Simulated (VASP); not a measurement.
# Sc2AlCd (P6_3/mmc) in VASP: a series of runs

Sc2AlCd is run at these levels: PBEsol; tasks: relaxation of cell and atoms, single point.

Program: VASP 6.6.1. These are calculated values, not measurements. Logs are shortened: lines on timing, memory, paths and dates and some standing lists are left out, and cuts for length are marked.

## (1) The cell of the first run

The structure is hexagonal, space group P6_3/mmc (No. 194). The conventional cell has a = 3.460 Å, b = 3.460 Å, c = 15.485 Å, α = 90.00°, β = 90.00°, γ = 120.00°. Within 3.5 Å of Sc (site symmetry 3m) lie 3 Cd at 2.40 Å and 3 Al at 3.23 Å and 9 Sc at 3.33 to 3.46 Å. Al (site symmetry -6m2) has 6 Sc at 3.23 Å and 6 Al at 3.46 Å and 6 Cd at 4.36 Å within 4.4 Å. Within 3.2 Å of Cd (site symmetry -3m) lie 6 Sc at 2.40 Å.

## (2) Relaxation of cell and atoms, PBEsol

INCAR reads:

```
SYSTEM = Sc2AlCd
PREC = Accurate
ENCUT = 600
EDIFF = 1E-6
ISMEAR = 0
SIGMA = 0.1
LREAL = .FALSE.
LASPH = .TRUE.
NELM = 100
ALGO = Normal
ISIF = 3
LWAVE = .FALSE.
LCHARG = .FALSE.
GGA = PS
IBRION = 2
NSW = 90
EDIFFG = -0.04
```

KPOINTS reads:

```
Automatic mesh
0
G
  6 6 1
  0 0 0
```

POSCAR reads:

```
Sc2AlCd
1.0
    3.4598959917      0.0000000000      0.0000000000
   -1.7299479958      2.9963578232      0.0000000000
    0.0000000000      0.0000000000     15.4848491936
Sc Al Cd
4 2 2
Direct
    0.3333333333      0.6666666667      0.4140000000
    0.6666666667      0.3333333333      0.9140000000
    0.6666666667      0.3333333333      0.5860000000
    0.3333333333      0.6666666667      0.0860000000
    0.3333333333      0.6666666667      0.7500000000
    0.6666666667      0.3333333333      0.2500000000
    0.0000000000      0.0000000000      0.5000000000
    0.0000000000      0.0000000000      0.0000000000
```

Potentials or basis: VASP PAW PBE potentials, release 64 (Sc_sv, Al, Cd).

Command:

```sh
cat potpaw_PBE.64/Sc_sv/POTCAR potpaw_PBE.64/Al/POTCAR potpaw_PBE.64/Cd/POTCAR > POTCAR
mpirun -np 1 vasp_std > vasp.out
```

OUTCAR:

```text
SYSTEM = Sc2AlCd
   PREC = Accurate
   ENCUT = 600
   EDIFF = 1E-6
   ISMEAR = 0
   LREAL = .FALSE.
   LASPH = .TRUE.
   NELM = 100
   ISIF = 3
   GGA = PS
   IBRION = 2
   NSW = 90
   EDIFFG = -0.04

 ion  position               nearest neighbor table
   1  0.333  0.667  0.414-   7 2.40   7 2.40   7 2.40   6 3.23   6 3.23   6 3.23   3 3.33   3 3.33
                             3 3.33
   2  0.667  0.333  0.914-   8 2.40   8 2.40   8 2.40   5 3.23   5 3.23   5 3.23   4 3.33   4 3.33
                             4 3.33
   3  0.667  0.333  0.586-   7 2.40   7 2.40   7 2.40   5 3.23   5 3.23   5 3.23   1 3.33   1 3.33
                             1 3.33
   4  0.333  0.667  0.086-   8 2.40   8 2.40   8 2.40   6 3.23   6 3.23   6 3.23   2 3.33   2 3.33
                             2 3.33
   5  0.333  0.667  0.750-   2 3.23   3 3.23   2 3.23   3 3.23   2 3.23   3 3.23
   6  0.667  0.333  0.250-   1 3.23   4 3.23   1 3.23   4 3.23   1 3.23   4 3.23
   7  0.000  0.000  0.500-   1 2.40   3 2.40   1 2.40   3 2.40   3 2.40   1 2.40
   8  0.000  0.000  0.000-   2 2.40   4 2.40   4 2.40   2 2.40   2 2.40   4 2.40

  LATTYP: Found a hexagonal cell.
 ALAT       =     3.4598959917
 C/A-ratio  =     4.4755244755

  Lattice vectors:

 A1 = (   3.4598959917,   0.0000000000,   0.0000000000)
 A2 = (  -1.7299479958,   2.9963578232,   0.0000000000)
 A3 = (   0.0000000000,   0.0000000000,  15.4848491936)

Analysis of symmetry for initial positions (statically):
=====================================================================
 Subroutine PRICEL returns:
 Original cell was already a primitive cell.

 Routine SETGRP: Setting up the symmetry group for a
 hexagonal supercell.

 Subroutine GETGRP returns: Found 24 space group operations
 (whereof 12 operations were pure point group operations)
 out of a pool of 24 trial point group operations.

The static configuration has the point symmetry D_3d.
 The point group associated with its full space group is D_6h.

Analysis of symmetry for dynamics (positions and initial velocities):
=====================================================================
 Subroutine PRICEL returns:
 Original cell was already a primitive cell.

 Routine SETGRP: Setting up the symmetry group for a
 hexagonal supercell.

 Subroutine GETGRP returns: Found 24 space group operations
 (whereof 12 operations were pure point group operations)
 out of a pool of 24 trial point group operations.

The dynamic configuration has the point symmetry D_3d.
 The point group associated with its full space group is D_6h.

 Subroutine INISYM returns: Found 24 space group operations
 (whereof 12 operations are pure point group operations),
 and found     1 'primitive' translations

----------------------------------------------------------------------------------------

                                     Primitive cell

  volume of cell :     160.5328

  direct lattice vectors                    reciprocal lattice vectors
     3.459895992  0.000000000  0.000000000     0.289026029  0.166869256  0.000000000
    -1.729947996  2.996357823  0.000000000     0.000000000  0.333738512  0.000000000
     0.000000000  0.000000000 15.484849194     0.000000000  0.000000000  0.064579253

  length of vectors
     3.459895992  3.459895992 15.484849194     0.333738512  0.333738512  0.064579253

  position of ions in fractional coordinates (direct lattice)
     0.333333333  0.666666667  0.414000000
     0.666666667  0.333333333  0.914000000
     0.666666667  0.333333333  0.586000000
     0.333333333  0.666666667  0.086000000
     0.333333333  0.666666667  0.750000000
     0.666666667  0.333333333  0.250000000
     0.000000000  0.000000000  0.500000000
     0.000000000  0.000000000  0.000000000

  ion indices of the primitive-cell ions
   primitive index   ion index
                 1           1
                 2           2
                 3           3
                 4           4
                 5           5
                 6           6
                 7           7
                 8           8

----------------------------------------------------------------------------------------

 KPOINTS: Automatic mesh

Automatic generation of k-mesh.
 Grid dimensions read from file:
 generate k-points for:    6    6    1

 Generating k-lattice:

  Cartesian coordinates                     Fractional coordinates (reciprocal lattice)
     0.048171005  0.027811543  0.000000000     0.166666667  0.000000000  0.000000000
     0.000000000  0.055623085  0.000000000     0.000000000  0.166666667  0.000000000
     0.000000000  0.000000000  0.064579253     0.000000000  0.000000000  1.000000000

  Length of vectors
     0.055623085  0.055623085  0.064579253

  Shift w.r.t. Gamma in fractional coordinates (k-lattice)
     0.000000000  0.000000000  0.000000000

 Subroutine IBZKPT returns following result:
 ===========================================

 Found      7 irreducible k-points:

 Following reciprocal coordinates:
            Coordinates               Weight
  0.000000  0.000000  0.000000      1.000000
  0.166667  0.000000  0.000000      6.000000
  0.333333  0.000000  0.000000      6.000000
  0.500000  0.000000  0.000000      3.000000
  0.166667  0.166667  0.000000      6.000000
  0.333333  0.166667  0.000000     12.000000
  0.333333  0.333333  0.000000      2.000000
   k-points           NKPTS =      7   k-points in BZ     NKDIM =      7   number of bands    NBANDS=     44
   number of dos      NEDOS =    301   number of ions     NIONS =      8
   total plane-waves  NPLWV =  98784
   dimension x,y,z NGX =    28 NGY =   28 NGZ =  126
   dimension x,y,z NGXF=    56 NGYF=   56 NGZF=  252
   ions per type =               4   2   2
   NGX,Y,Z   is equivalent  to a cutoff of  13.45, 13.45, 13.53 a.u.
   NGXF,Y,Z  is equivalent  to a cutoff of  26.91, 26.91, 27.05 a.u.
 SYSTEM =  Sc2AlCd
   PREC   = accura    normal or accurate (medium, high low for compatibility)
   ISTART =      0    job   : 0-new  1-cont  2-samecut
   ICHARG =      2    charge: 1-file 2-atom 10-const
   ISPIN  =      1    spin polarized calculation?
   LNONCOLLINEAR =      F non collinear calculations
   LSORBIT =      F    spin-orbit coupling
   LASPH  =      T    aspherical Exc in radial PAW
   ENCUT  =  600.0 eV  44.10 Ry    6.64 a.u.   6.91  6.91 30.93*2*pi/ulx,y,z
   NELM   =    100;   NELMIN=  2; NELMDL= -5     # of ELM steps
   EDIFF  = 0.1E-05   stopping-criterion for ELM
   LREAL  =      F    real-space projection
   EDIFFG = -.4E-01   stopping-criterion for IOM
   NSW    =     90    number of steps for IOM
   IBRION =      2    ionic relax: 0-MD 1-quasi-New 2-CG
   NFREE  =      1    steps in history (QN), initial steepest desc. (CG)
   ISIF   =      3    stress and relaxation
   ISYM   =      2    0-nonsym 1-usesym 2-fastsym
   POTIM  = 0.5000    time-step for ionic-motion
   TEBEG  =    0.0;   TEEND  =   0.0 temperature during run
   PSTRESS=    0.0 pullay stress
   NELECT =      74.0000    total number of electrons
   NUPDOWN=      -1.0000    fix difference up-down
   EMIN   =  10.00;   EMAX   =-10.00  energy-range for DOS
   EFERMI =   0.00;   METHOD = LEGACY
   ISMEAR =     0;   SIGMA  =   0.10  broadening in eV -4-tet -1-fermi 0-gaus
   EFERMI_NEDOS =   21; number of points for ismear=-14 and -15
   IALGO  =     38    algorithm
   IMIX   =      4    mixing-type and parameters
     AMIX     =   0.40;   BMIX     =  1.00
     AMIX_MAG =   1.60;   BMIX_MAG =  1.00
  volume/ion in A,a.u.               =      20.07       135.42
  Fermi-wavevector in a.u.,A,eV,Ry     =   1.264632  2.389808 21.759718  1.599294
  Thomas-Fermi vector in A             =   2.397927
   LORBIT       =      0    0 simple, 1 ext, 2 COOP (PROOUT), +10 PAW based schemes
   GGA     = PS    functional components
   LHFCALC =     F    Hartree Fock is set to
   AEXX    =    0.0000 exact exchange contribution
   IVDW    =     0    specifies the selected vdW correction
   LEPSILON=     F    determine dielectric tensor
   LRPA    =     F    only Hartree local field effects (RPA)
 conjugate gradient relaxation of ions
 non-spin polarized calculation
 Gauss-broadening in eV      SIGMA  =   0.10
  energy-cutoff  :      600.00
  volume of cell :      160.53
 maximum number of plane-waves:      5378
 NGX is ok and might be reduce to    28
   NGX = 13   NGY = 13   NGZ = 61

--------------------------------------- Ionic step        1  -------------------------------------------

 number of electron      74.0000000 magnetization

 Free energy of the ion-electron system (eV)
  ---------------------------------------------------
  ext. energy  EPLUGINS =         0.00000000
  ---------------------------------------------------
  free energy    TOTEN  =       -28.08732462 eV

  energy without entropy =      -27.99772681  energy(sigma->0) =      -28.04252571

------------------------ aborting loop because EDIFF is reached ----------------------------------------

  FORCE on cell =-STRESS in cart. coord.  units (eV):
  Direction    XX          YY          ZZ          XY          YZ          ZX
  --------------------------------------------------------------------------------------
  -------------------------------------------------------------------------------------
  Total       30.7347525     30.7347525     29.4352142      0.0000000      0.0000000      0.0000000
  in kB      306.7443725    306.7443724    293.7744918      0.0000000      0.0000000      0.0000000
  external PRESSURE =     302.4210789 kB  Pullay stress =       0.0000000 kB
[... 107 lines left out ...]
  FREE ENERGIE OF THE ION-ELECTRON SYSTEM (eV)
  ---------------------------------------------------
  free  energy   TOTEN  =       -34.4839765538 eV

  energy  without entropy=      -34.4251819434  energy(sigma->0) =      -34.45457925

 E-fermi :   3.1193     XC(G=0):  -9.6974

 val. band max:        3.0970506841   @ k =   0.3333   0.0000   0.0000
 cond. band min:       3.1223165640   @ k =   0.3333   0.1667   0.0000
 fundamental gap:      0.0252658799
 Fermi energy:         3.1192843099

 k-point     1 :       0.0000    0.0000    0.0000
  band No.  band energies     occupation
      1     -46.6637      2.00000
      2     -46.6637      2.00000
      3     -46.6620      2.00000
      4     -46.6619      2.00000
      5     -25.4463      2.00000
      6     -25.4449      2.00000
[... 318 lines left out ...]
     43       3.7643      0.00000
     44       4.0871      0.00000

[... ionic steps 4 to 18 ...]

--------------------------------------- Ionic step       19  -------------------------------------------

 number of electron      74.0000022 magnetization

------------------------ aborting loop because EDIFF is reached ----------------------------------------
[... 79 lines left out ...]
--------------------------------------- Ionic step       21  -------------------------------------------

 number of electron      74.0000023 magnetization

 Free energy of the ion-electron system (eV)
  ---------------------------------------------------
  ext. energy  EPLUGINS =         0.00000000
  ---------------------------------------------------
  free energy    TOTEN  =       -38.25969448 eV

  energy without entropy =      -38.19697186  energy(sigma->0) =      -38.22833317

 E-fermi :   4.0548     XC(G=0): -10.4413

 val. band max:        4.0491542068   @ k =   0.1667   0.1667   0.0000
 cond. band min:       4.0569781033   @ k =   0.3333   0.1667   0.0000
 fundamental gap:      0.0078238965
 Fermi energy:         4.0547532173

 k-point     1 :       0.0000    0.0000    0.0000
  band No.  band energies     occupation
      1     -45.1397      2.00000
      2     -45.1396      2.00000
      3     -45.1396      2.00000
      4     -45.1395      2.00000
      5     -23.9194      2.00000
      6     -23.9159      2.00000
[... 353 lines left out ...]
  FREE ENERGIE OF THE ION-ELECTRON SYSTEM (eV)
  ---------------------------------------------------
  free  energy   TOTEN  =       -38.2596944751 eV

  energy  without entropy=      -38.1969718613  energy(sigma->0) =      -38.22833317

 reached required accuracy - stopping structural energy minimisation
```

Run time: 26 min. Hardware: 1 thread of Oxide Virtual Turin-like, shared host; peak memory 0.31 GiB.

What came out:

| Quantity | Value |
| --- | --- |
| Free energy | -38.2597 eV |
| Relaxed volume | 21.40 Å³/atom |
| Relaxed cell | a = 3.225 Å, b = 3.225 Å, c = 19.001 Å, α = 90.00°, β = 90.00°, γ = 120.00° |
| Space group after relaxing (to 0.1 Å) | P6_3/mmc (No. 194) |
| Energy gained by relaxing | 1271.5 meV/atom |
| Ionic steps | 21 |
| Pressure after relaxing | 0.0 GPa |
| Largest force after relaxing | 0.031 eV/Å |
| Band gap on the k mesh | zero (bands 37 and 38 overlap by 0.94 eV) |

Forces on the atoms (eV/Å):
```
Sc   0.000  0.000 -0.031
Sc   0.000  0.000 -0.031
Sc   0.000  0.000  0.031
Sc   0.000  0.000  0.031
Al   0.000  0.000  0.000
Al   0.000  0.000  0.000
Cd   0.000  0.000  0.000
Cd   0.000  0.000  0.000
```

Stress tensor (GPa, compression positive):
```
 0.04  0.00  0.00
 0.00  0.04  0.00
 0.00  0.00 -0.10
```

The path:
| step | energy change (eV) | largest force (eV/Å) | pressure (GPa) | volume (Å³) |
| --- | --- | --- | --- | --- |
| 1 | 0.0000 | 6.9421 | 30.24 | 160.53 |
| 2 | -4.5044 | 0.5009 | -10.04 | 265.59 |
| 3 | -6.3967 | 1.6731 | -4.33 | 216.49 |
| 4 | -6.4056 | 1.7723 | -3.80 | 214.25 |
| 5 | -6.4051 | 1.8525 | -3.37 | 212.55 |
| 6 | -7.3280 | 1.7274 | -2.61 | 201.40 |
| 7 | -9.1420 | 0.8087 | 3.96 | 170.10 |
| 8 | -9.1473 | 0.3326 | 7.29 | 162.42 |
| 9 | -9.4789 | 0.3946 | 5.26 | 164.79 |
| 10 | -9.5160 | 0.7970 | 4.36 | 166.29 |
| 11 | -9.7548 | 0.5436 | 1.10 | 172.77 |
| 12 | -9.8395 | 0.3122 | -2.37 | 181.56 |
| 13 | -9.9756 | 0.2107 | -2.23 | 179.97 |
| 14 | -10.1117 | 0.3233 | -1.38 | 174.76 |
| 15 | -10.1317 | 0.1465 | -1.72 | 176.44 |
| 16 | -10.1615 | 0.1045 | 0.20 | 171.32 |
| 17 | -10.1615 | 0.1062 | 0.10 | 171.56 |
| 18 | -10.1674 | 0.0866 | 0.07 | 171.34 |
| 19 | -10.1713 | 0.0531 | 0.07 | 170.90 |
| 20 | -10.1715 | 0.0570 | 0.07 | 170.95 |
| 21 | -10.1724 | 0.0305 | -0.01 | 171.18 |

Final structure:
```cif
data_structure
_symmetry_space_group_name_H-M 'P 1'
_symmetry_Int_Tables_number 1
_cell_length_a 3.2253
_cell_length_b 3.2253
_cell_length_c 19.0011
_cell_angle_alpha 90.000
_cell_angle_beta 90.000
_cell_angle_gamma 120.000
_cell_volume 171.18
loop_
_atom_site_label
_atom_site_type_symbol
_atom_site_fract_x
_atom_site_fract_y
_atom_site_fract_z
_atom_site_occupancy
Sc1 Sc 0.33333 0.66667 0.37291 1
Sc2 Sc 0.66667 0.33333 0.87291 1
Sc3 Sc 0.66667 0.33333 0.62709 1
Sc4 Sc 0.33333 0.66667 0.12709 1
Al1 Al 0.33333 0.66667 0.75000 1
Al2 Al 0.66667 0.33333 0.25000 1
Cd1 Cd 0.00000 0.00000 0.50000 1
Cd2 Cd 0.00000 0.00000 0.00000 1
```

Levels at points of the mesh, in eV from the Fermi level:
```
           k point  band 32  band 33  band 34  band 35  band 36  band 37  band 38  band 39  band 40  band 41
(0.00, 0.00, 0.00)    -3.01    -2.95    -1.16    -0.51     0.47     0.50     0.77     1.71     1.71     1.74
(0.50, 0.00, 0.00)    -2.00    -1.75    -1.47    -1.15    -0.70    -0.43    -0.26    -0.18    -0.04     0.67
```

Caveat: the k points lie up to 0.37 Å⁻¹ apart in the final cell, too coarse for converged energies and pressures of a metal; a cell axis changed by over 15 % at a fixed basis, so the end point is rough; the PAW data sets were made with another functional, which shifts forces and pressure a little.

(Part 1 of 2 ends here.)
